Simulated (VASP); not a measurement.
Computed with PBEsol GGA, VASP's PBE PAW potentials (set 64) (plane waves; VASP).

VASP ran on this input.

**INCAR**
```
ISMEAR=1   # Methfessel-Paxton
IBRION=2
PREC=Normal
ENCUT=450
LMAXMIX=6   # l cut-off of mixed one-centre charges
EDIFF=1E-5
ALGO=Fast   # Davidson, then RMM-DIIS
LREAL=.FALSE.   # projection in real space or not
LWAVE=.FALSE.
LCHARG=.FALSE.
NSW=20
SYSTEM=IrO2
ISIF=2   # forces and stress, cell fixed
GGA=PS   # PBEsol
SIGMA=0.1   # width (eV)
NELMIN=4
LASPH=.TRUE.   # aspherical one-centre terms
EDIFFG=-0.03   # ionic stop
NELM=100
```

### POSCAR
```
IrO2
1
    4.4863191947     0.0000000000     0.0000000000
    0.0000000000     4.4863191947     0.0000000000
    0.0000000000     0.0000000000     3.1624045166
Ir O
2 4
Direct
  0.0000000000   0.0000000000   0.0000000000
  0.5000000000   0.5000000000   0.5000000000
  0.3080000000   0.3080000000   0.0000000000
  0.8080000000   0.1920000000   0.5000000000
  0.1920000000   0.8080000000   0.5000000000
  0.6920000000   0.6920000000   0.0000000000
```

### KPOINTS
```
Regular mesh
0
Gamma
9 9 13
```

POTCAR, in this order: Ir O (PBE.64 set). Program: vasp_std.

At this cut-off the stress carries a Pulay error, which pulls relaxed volumes low. Unless said otherwise, spin-orbit coupling is left out, though it shifts the bands of the heavy elements here.

Question: Predict the energy per atom (σ→0), band gap (on the k-mesh).

Answer: 
```
Quantity                                                    Result
------------------------  ----------------------------------------
energy per atom (σ→0)                               -7.595 eV/atom
band gap (on the k-mesh)  none (metal, semimetal or under 0.01 eV)
```

**OSZICAR**
```
...
   2 F= -.45566860E+02 E0= -.45566621E+02  d E =-.129725E-02
       N       E                     dE             d eps       ncg     rms          rms(c)
DAV:   1    -0.455670309656E+02   -0.17741E-03   -0.23789E-01  5786   0.373E+00    0.110E-01
RMM:   2    -0.455675133290E+02   -0.48236E-03   -0.50573E-03  5263   0.647E-01    0.110E-01
RMM:   3    -0.455675767729E+02   -0.63444E-04   -0.67562E-04  5455   0.231E-01    0.436E-02
RMM:   4    -0.455675751916E+02    0.15813E-05   -0.14076E-04  5019   0.985E-02    0.458E-02
RMM:   5    -0.455675697678E+02    0.54238E-05   -0.36597E-05  3644   0.514E-02
   3 F= -.45567570E+02 E0= -.45567245E+02  d E =-.200741E-02
```

The compound is IrO2 in the rutile structure. This run relaxes the ions in a fixed cell. Symmetry was kept, so distortions that lower it aren't found.
